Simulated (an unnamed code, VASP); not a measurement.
## InP: VASP beside the unnamed code

Aim: how closely do two programs agree when they are given the same cell, functional and k mesh? Of the first pair: The structure shown is the start of the unnamed-code relaxation below; VASP solves that cell, so the two are compared at the walk's first step.

Calculated with the unnamed code; plane waves, with VASP 6.6.1 beside it; PBE.

**1. The structure**

The cell holds 2 atoms: 1 In and 1 P. Cell: a = 4.250 Å, b = 4.250 Å, c = 24.800 Å, α = 90.0°, β = 90.0°, γ = 120.0°. Vacuum lies along c. The height across the vacuum is the one that the program set for its solve, not the one typed.

**2. The unnamed code: relaxation, PBE**

The unnamed code runs on its PAW soft_1 files.

The two programs are compared at the cell with which this relaxation starts, whose forces are those of its first step.

The input, input.yaml:

```yaml
crystal:
  lattice:
    - [4.25, 0.0, 0.0]
    - [-2.125, 3.68061, 0.0]
    - [0.0, 0.0, 20.0]
  atoms:
    - { symbol: In, position: [0.333333, 0.666667, 0.5125] }
    - { symbol: P, position: [0.666667, 0.333333, 0.4875] }
  periodic: [true, true, false]
kpoints:
  mp_grid: { grid: [9, 9, 1] }
hamiltonian:
  xc: pbe
  pseudopotentials: { kind: paw, paw: { folder: soft_1 } }
scf:
  occupations: { method: gaussian, width: 0.02 }
output:
  forces: true
  stress: true
  eigenvalues: true
  write_density: true
  write_potential: true
  elf: true
  volumetric_format: npy
relax:
  adjacent_minimum: "off"
  f_tol: 0.005
  max_steps: 80
  cell: { stress_2d_tol: 0.02 }
```

Started as:

```bash
> dft run input.yaml --threads 4 --pin off --max-ram 16384MiB --backend cpu --events-out ev --progress --plain --runs-dir out
```

Numbers of over 12 decimals in the logs are rounded to 6 here.

The program printed:

```text
Warning: crystal.periodic: the lattice vector that does not repeat stood 0.000° off the slab's normal, 20.000 Å along it as the deck builds it. The run solves the slab on a vector along the normal, 24.800 Å long, with every atom where it was (on the deck's vector they left 19.50 Å outside them, and the widest stretch free of ions among them is 0.50 Å). A fractional position that the run reports is one of the run's ce [...]
Warning: the atoms were moved onto the symmetric positions of the space group found under crystal.symmetry.tolerance 1.0e-5 (fractional; no operation is sought that the atoms, as they stand in a round, miss by more than twice it, and no atom is moved by as much as it), and the run uses the moved positions. Before a round's move an operation carried an atom to 4.25e-6 Å from where it should land, the largest such dist [...]
[...]
SCF 1 converged in 9 iterations: F = -6353.201998 eV  dr2 = 1.23e-8
  greatest PAW one-centre occupation: 0.982 electrons in one spin orbital (limit 2), on the In atom at site 0 (counted from 0), in its partial waves of l = 2
relax step   1: F+E_penalty+E_count = -6353.20199803 eV  Δ(F+E_penalty+E_count) = +0.000e0 eV  max|allowed force component| = 4.720e-2 eV/Å  Δτ_max = 0.0000 Å  P = -0.494 N/m  Ω = 387.936 Å³  fix = [c, alpha, beta]  reactions: c +0.000 N/m  (9 SCF iters, dr2 threshold 1.00e-7 eV, accepted)
[...]
relax step   2: F+E_penalty+E_count = -6353.20508779 eV  Δ(F+E_penalty+E_count) = -3.090e-3 eV  max|allowed force component| = 1.572e-2 eV/Å  Δτ_max = 0.0029 Å  P = -0.161 N/m  Ω = 384.494 Å³  energy of the carried Pulay correction = +5.008e-5 eV  fix = [c, alpha, beta]  reactions: c -0.000 N/m  (6 SCF iters, dr2 threshold 2.00e-7 eV, accepted)
[...]
relax step   3: F+E_penalty+E_count = -6353.20545499 eV  Δ(F+E_penalty+E_count) = -3.672e-4 eV  max|allowed force component| = 3.451e-4 eV/Å  Δτ_max = 0.0015 Å  P = +0.007 N/m  Ω = 382.856 Å³  energy of the carried Pulay correction = +7.407e-5 eV  fix = [c, alpha, beta]  reactions: c +0.000 N/m  (5 SCF iters, dr2 threshold 5.87e-8 eV, accepted)
[...]
relax step   4: F+E_penalty+E_count = -6353.20538251 eV  Δ(F+E_penalty+E_count) = +7.248e-5 eV  max|allowed force component| = 2.837e-4 eV/Å  Δτ_max = 0.0000 Å  P = +0.007 N/m  Ω = 382.856 Å³  fix = [c, alpha, beta]  reactions: c +0.000 N/m  stress off target by 6.73e-3 N/m on what of the cell is left free  SCF on the basis re-selected at this cell (its energy is not comparable with the rows above)  (7 SCF iters)
basis re-selected at this cell: Δ(F+E_penalty+E_count) = +7.248e-5 eV, ΔP = -0.000 N/m vs the last step (what re-selecting the basis moved, of the pressure what is left beyond the Pulay correction that the steps carried, after the strain that the cell walked since its last selection, with what the two solves' SCF thresholds leave and, on support functions, any second-order correction that the steps lacked; it is no m [...]
SCF converged after 7 iterations
Free energy (F): -6353.205383 eV
Harris-Foulkes:  -6353.205383 eV  (|F-HF|=2.09e-11)
Internal energy: -6353.205383 eV  (E = F + TS)
E sigma→0 (E₀):  -6353.205383 eV
Fermi energy:    -4.633419 eV
--- Per-component energies (eV) ---
  E_band       = -263.289083
  E_kinetic    = 284.526384
  E_local      = -11790.117996  (includes V_loc(G=0)·N_el)
  E_nonlocal   = 359.445463
  E_hartree    = 5657.779669
  E_xc         = -214.143296
  E_vxc        = -148.012822  (∫ρ·V_xc dr)
  E_paw        = -4767.386685  (= ΣΔE_a)
  E_vpaw       = -284.689614  (= ΣTr[D̂ρ^β])
  E_aug_tail   = 0.000148  (compensation charges beyond the density's cutoff)
  E_ewald      = 4116.690930
  E_smearing   = -0.000000  (= −TS)
  E_closure    = 0.000000  (closes the sum)
  Σ components = -6353.205383   (vs F -6353.205383, Δ=0.00e0)
--- Forces (eV/Å), atoms counted from 1 ---
  atom   1  In     0.00000000     0.00000000     0.00028397
  atom   2  P      0.00000000    -0.00000000    -0.00028351
  max |Σ_I F_I| component: 4.69e-7 eV/Å
--- 2D stress c σ (N/m, compression-positive) ---
        0.006729       0.000000       0.000000
        0.000000       0.006729      -0.000000
        0.000000      -0.000000       0.000000
  P = ½ c Tr σ = 0.0067 N/m
--- Band table (eV; the first three rows and the last of 12) ---
  k-point 0: bands = ["-19.2511", "-19.1266", "-19.1266", "-19.0264", "-19.0264", "-15.2172", "-7.0982", "-5.3689", "-5.3689", "-4.1145", "-1.6058", "-0.2131", "-0.2131"]
  k-point 1: bands = ["-19.2474", "-19.1291", "-19.1201", "-19.0289", "-19.0246", "-15.1140", "-7.1757", "-6.2154", "-5.5681", "-3.3007", "-1.4916 (-1.4917°)", "-0.3891", "-0.0767"]
  k-point 2: bands = ["-19.2432", "-19.1309", "-19.1054", "-19.0350", "-19.0179", "-14.8177", "-8.1479", "-6.3764", "-5.9952", "-2.7391", "-1.5255 (-1.5255°)", "-0.1607", "0.2581"]
  k-point 11: bands = ["-19.2283", "-19.1267", "-19.0922", "-19.0380", "-19.0085", "-13.7102", "-10.2958", "-8.0075", "-5.1526", "-3.0057", "0.2346", "0.2670", "1.6205"]
  ° read free of the cell's end (the report's vacuum.weakly_bound_levels)
--- Relaxed structure (3 steps of the walk, 3 accepted, 1 SCFs on fresh bases) ---
  F+E_penalty+E_count = -6353.20538251 eV   max|allowed force component| = 2.837e-4 eV/Å   (the final SCF, on the basis selected at the relaxed cell)
  cell:  # Å, volume = 382.8562 Å³
    - [4.222082, 0.0, 0]
    - [-2.111041, 3.656430, 0]
    - [0, 0, 24.8]
  atoms:
    - { symbol: In, position: [0.333333, 0.666667, 0.413126] }
    - { symbol: P, position: [0.666667, 0.333333, 0.393326] }
```

It took 8.9 s on 4 threads of Arm Neoverse V2, shared host; peak memory 0.6 GiB.

Reading the cycles: dr2 is the Hartree energy of the density residual (eV), the measure of convergence; HF is the Harris–Foulkes estimate of the energy, which meets the free energy F at convergence.

**3. VASP: single point, PBE, start cell, pair 1**

The same cell, functional, mesh and smearing now go to VASP, with its own data sets.

Lines of VASP's logs that name or quote its potential files are left out.

The input, INCAR:

```
SYSTEM = InP
PREC = Accurate
ENCUT = 400
EDIFF = 1E-06
NELM = 120
ISMEAR = 0
SIGMA = 0.02
LREAL = .FALSE.
ALGO = Normal
GGA = PE
NBANDS = 15
LORBIT = 11
LWAVE = .FALSE.
LCHARG = .FALSE.
ISIF = 2
LDIPOL = .TRUE.
IDIPOL = 3
DIPOL = 0.5 0.5 0.403
LVHAR = .TRUE.
LASPH = .TRUE.
GGA_COMPAT = .FALSE.
EFERMI = MIDGAP
NELMDL = -8
KPAR = 2
```

The input, POSCAR:

```
InP
1.0
    4.2500010000      0.0000000000      0.0000000000
   -2.1250010000      3.6806090000      0.0000000000
    0.0000000000      0.0000000000     24.8000000000
In P
1 1
Direct
    0.3333333665      0.6666665761      0.4133064516
    0.6666668688      0.3333334239      0.3931451613
```

The input, KPOINTS:

```
Automatic mesh
0
Gamma
9 9 1
0 0 0
```

The projector-augmented-wave data sets are In_d and P (PBE family, release 64).

Started as:

```bash
> mpirun -np 2 vasp_std
```

The program printed:

```text
[banner, memory and clock lines left out]
running    2 mpi-ranks, on    1 nodes
 distrk:  each k-point on    1 cores,    2 groups
 distr:  one band on    1 cores,    1 groups

 POSCAR found type information on POSCAR InP
 POSCAR found :  2 types and       2 ions
 LDA part: xc-table for (Slater+PW92), standard interpolation
 POSCAR, INCAR and KPOINTS ok, starting setup
 FFT: planning ... GRIDC
 FFT: planning ... GRID_SOFT
 FFT: planning ... GRID
 WAVECAR not read
 entering main loop
       N       E                     dE             d eps       ncg     rms          rms(c)
DAV:   1     0.958661897093E+02    0.95866E+02   -0.57596E+03   431   0.658E+02
DAV:   2     0.146005090884E+01   -0.94406E+02   -0.92154E+02   416   0.206E+02
DAV:   3    -0.790837095980E+01   -0.93684E+01   -0.92620E+01   460   0.680E+01
DAV:   4    -0.818680560473E+01   -0.27843E+00   -0.27786E+00   472   0.157E+01
DAV:   5    -0.819829344865E+01   -0.11488E-01   -0.11487E-01   577   0.239E+00
DAV:   6    -0.819853107325E+01   -0.23762E-03   -0.23760E-03   496   0.259E-01
DAV:   7    -0.819853887395E+01   -0.78007E-05   -0.78006E-05   566   0.481E-02
DAV:   8    -0.819853905184E+01   -0.17789E-06   -0.17786E-06   455   0.700E-03    0.527E+00
DAV:   9    -0.757737644367E+01    0.62116E+00   -0.13820E+00   558   0.149E+01    0.323E+00
DAV:  10    -0.754884492903E+01    0.28532E-01   -0.35451E-01   479   0.358E+00    0.103E+00
DAV:  11    -0.754286613055E+01    0.59788E-02   -0.31425E-02   487   0.184E+00    0.537E-01
DAV:  12    -0.754004108180E+01    0.28250E-02   -0.73207E-03   514   0.639E-01    0.191E-01
DAV:  13    -0.754005704916E+01   -0.15967E-04   -0.73446E-04   568   0.257E-01    0.147E-01
DAV:  14    -0.753972286563E+01    0.33418E-03   -0.24487E-04   486   0.802E-02    0.442E-02
[...]
DAV:  19    -0.754032115920E+01   -0.10739E-03   -0.16542E-05   409   0.100E-02    0.138E-02
DAV:  20    -0.754043685037E+01   -0.11569E-03   -0.65071E-06   374   0.139E-02    0.958E-03
DAV:  21    -0.754049296211E+01   -0.56112E-04   -0.25760E-06   359   0.658E-03    0.546E-03
DAV:  22    -0.754052285709E+01   -0.29895E-04   -0.16295E-06   359   0.641E-03    0.251E-03
DAV:  23    -0.754053038072E+01   -0.75236E-05   -0.14767E-07   348   0.213E-03    0.944E-04
DAV:  24    -0.754053597673E+01   -0.55960E-05   -0.25947E-07   328   0.137E-03    0.600E-04
DAV:  25    -0.754053722205E+01   -0.12453E-05   -0.26894E-08   362   0.705E-04    0.215E-04
DAV:  26    -0.754053782587E+01   -0.60382E-06   -0.14460E-08   320   0.421E-04
   1 F= -.75405378E+01 E0= -.75405378E+01  d E =0.000000E+00
```

From OUTCAR (step 3):

```text
ion  position               nearest neighbor table
   1  0.333  0.667  0.413-   2 2.50   2 2.50   2 2.50
   2  0.667  0.333  0.393-   1 2.50   1 2.50   1 2.50

  LATTYP: Found a hexagonal cell.
 ALAT       =     4.2500010000
 C/A-ratio  =     5.8352927446

 Subroutine GETGRP returns: Found  6 space group operations
 (whereof  6 operations were pure point group operations)

The static configuration has the point symmetry C_3v.

 Found     12 irreducible k-points:

   k-points           NKPTS =     12   k-points in BZ     NKDIM =     12   number of bands    NBANDS=     15

   dimension x,y,z NGX =    28 NGY =   28 NGZ =  162
   dimension x,y,z NGXF=    56 NGYF=   56 NGZF=  324

   ENCUT  =  400.0 eV  29.40 Ry    5.42 a.u.   6.93  6.93 40.44*2*pi/ulx,y,z

   NELECT =      18.0000    total number of electrons

 k-points in reciprocal lattice and weights: Automatic mesh
   0.00000000  0.00000000  0.00000000       0.012
   0.11111111 -0.00000000  0.00000000       0.074
   0.22222222  0.00000000  0.00000000       0.074
   0.33333333  0.00000000  0.00000000       0.074
   0.44444444  0.00000000  0.00000000       0.074
   0.11111111  0.11111111  0.00000000       0.074
   0.22222222  0.11111111  0.00000000       0.148
   0.33333333  0.11111111  0.00000000       0.148
   0.44444444  0.11111111  0.00000000       0.074
   0.22222222  0.22222222  0.00000000       0.074
   0.33333333  0.22222222  0.00000000       0.148
   0.33333333  0.33333333  0.00000000       0.025

 dipolmoment           0.000000      0.000000     -0.085470 electrons x Angstroem

 average (electrostatic) potential at core
       1-104.5524       2 -91.3774

 E-fermi :  -3.3830

 k-point     1 :       0.0000    0.0000    0.0000
  band No.  band energies     occupation
    ...
      5     -17.7296      2.00000
      6     -13.8558      2.00000
      7      -5.7925      2.00000
      8      -4.0861      2.00000
      9      -4.0861      2.00000
     10      -2.9060      0.00000
     11      -0.3306      0.00000
     12       0.9705      0.00000
     13       1.0504      0.00000
     14       1.0504      0.00000
    ...

 k-point     2 :       0.1111   -0.0000    0.0000
  band No.  band energies     occupation
    ...
      5     -17.7266      2.00000
      6     -13.7548      2.00000
      7      -5.8939      2.00000
      8      -4.9030      2.00000
      9      -4.2784      2.00000
     10      -2.0873      0.00000
     11      -0.2245      0.00000
     12       0.8700      0.00000
     13       1.1031      0.00000
     14       1.4388      0.00000
    ...

 k-point     3 :       0.2222    0.0000    0.0000
  band No.  band energies     occupation
    ...
      5     -17.7168      2.00000
      6     -13.4658      2.00000
      7      -6.8615      2.00000
      8      -5.0482      2.00000
      9      -4.6917      2.00000
     10      -1.5132      0.00000
     11      -0.2636      0.00000
     12       1.0932      0.00000
     13       1.4833      0.00000
     14       1.7770      0.00000
    ...

  Total       -0.5210655     -0.5210656     -0.0423688      0.0000001     -0.0000000     -0.0000000
  in kB       -2.1520014     -2.1520016     -0.1749833      0.0000003     -0.0000000     -0.0000000
  external PRESSURE =      -1.4929954 kB  Pullay stress =       0.0000000 kB

  energy-cutoff  :      400.00
  volume of cell :      387.94
      direct lattice vectors                 reciprocal lattice vectors
     4.250001000  0.000000000  0.000000000     0.235294062  0.135847116  0.000000000
    -2.125001000  3.680609000  0.000000000     0.000000000  0.271694168  0.000000000
     0.000000000  0.000000000 24.800000000     0.000000000  0.000000000  0.040322581

 POSITION                                       TOTAL-FORCE (eV/Angst)
 -----------------------------------------------------------------------------------
      0.00000      2.45374     10.25000        -0.000000      0.000000     -0.048758
      2.12500      1.22687      9.75000         0.000000      0.000000      0.048758
 -----------------------------------------------------------------------------------
    total drift:                               -0.000221      0.000076      0.000385

  FREE ENERGIE OF THE ION-ELECTRON SYSTEM (eV)
  ---------------------------------------------------
  free  energy   TOTEN  =        -7.5405378259 eV

  energy  without entropy=       -7.5405378259  energy(sigma->0) =       -7.54053783

 vacuum level on the upper side and lower side of the slab         0.800         1.789

 total charge
# of ion       s       p       d       tot
------------------------------------------
    1        0.876   0.665   9.878  11.419
    2        1.050   1.433   0.000   2.483
--------------------------------------------------
tot          1.926   2.098   9.878  13.902

[... 3 further parts left out ...]
```

The run ends at a pressure of -0.15 GPa, with forces up to 0.049 eV/Å.

**4. Differences**

Known differences besides the potentials themselves: the unnamed code cuts the interaction across the vacuum, VASP repeats the sheet with a dipole correction (LDIPOL); the unnamed code takes its cutoff from its data sets, VASP runs at 400 eV. Total energies have different zeros and are not compared.

Forces (eV/Å; atoms numbered as in POSCAR):

```csv
atom,"unnamed code x, y, z","VASP x, y, z"
In1,"0.000, 0.000, -0.047","0.000, 0.000, -0.049"
P2,"0.000, 0.000, 0.047","0.000, 0.000, 0.049"
```

The forces differ by 0.9 meV/Å r.m.s., which is 3.2 % of the r.m.s. force of 0.028 eV/Å (both taken over all components). Where the cell holds vacuum, a pressure given here is an average over it and none of the material.

**5. The unnamed code: relaxation, PBE**

This run makes the geometry at which the two programs are then compared.

The structure compared here is the end of the unnamed-code relaxation.

This is the run of step 2 again, met here at its other cell.

**6. VASP: single point, PBE, relaxed cell, pair 2**

The same cell, functional, mesh and smearing now go to VASP, with its own data sets.

INCAR is that of step 3.

The input, POSCAR:

```
InP
1.0
    4.2220820333      0.0000000000      0.0000000000
   -2.1110410166      3.6564302977      0.0000000000
    0.0000000000      0.0000000000     24.8000000000
In P
1 1
Direct
    0.3333333333      0.6666666667      0.4131257197
    0.6666666667      0.3333333333      0.3933258932
```

KPOINTS is that of step 3.

Started as:

```bash
> mpirun -np 2 vasp_std
```

The program printed:

```text
[... set-up lines as in an earlier step ...]
 entering main loop
       N       E                     dE             d eps       ncg     rms          rms(c)
DAV:   1     0.956409819961E+02    0.95641E+02   -0.59740E+03   440   0.671E+02
DAV:   2     0.109968579834E+01   -0.94541E+02   -0.92195E+02   423   0.206E+02
DAV:   3    -0.798988375923E+01   -0.90896E+01   -0.90368E+01   518   0.688E+01
DAV:   4    -0.820395772693E+01   -0.21407E+00   -0.21389E+00   465   0.138E+01
[...]
DAV:  24    -0.754420308841E+01   -0.35145E-05   -0.13886E-07   334   0.191E-03    0.888E-04
DAV:  25    -0.754420423188E+01   -0.11435E-05   -0.33549E-08   341   0.790E-04    0.432E-04
DAV:  26    -0.754420447494E+01   -0.24306E-06   -0.47596E-09   369   0.515E-04
   1 F= -.75442045E+01 E0= -.75442045E+01  d E =0.000000E+00
```

Hardware: 2 MPI ranks of AMD EPYC 7B13 (Zen 3), shared host.

(Part 1 of 2 ends here.)

[Lines on the potential files, build, host, timing and source positions are cut from VASP's logs without a mark.]

[Logs are printed without paths, hosts, clocks, repeated set-up lines and the standing remarks that a program may print on its own settings, such as how far it seeks lower states.]

[Hosts, paths, dates, database ids (printed as entryN), source tags and the programs' standing remarks are cut or masked in the printed files.]

[VASP runs that did not converge can be left out without a line of their own.]
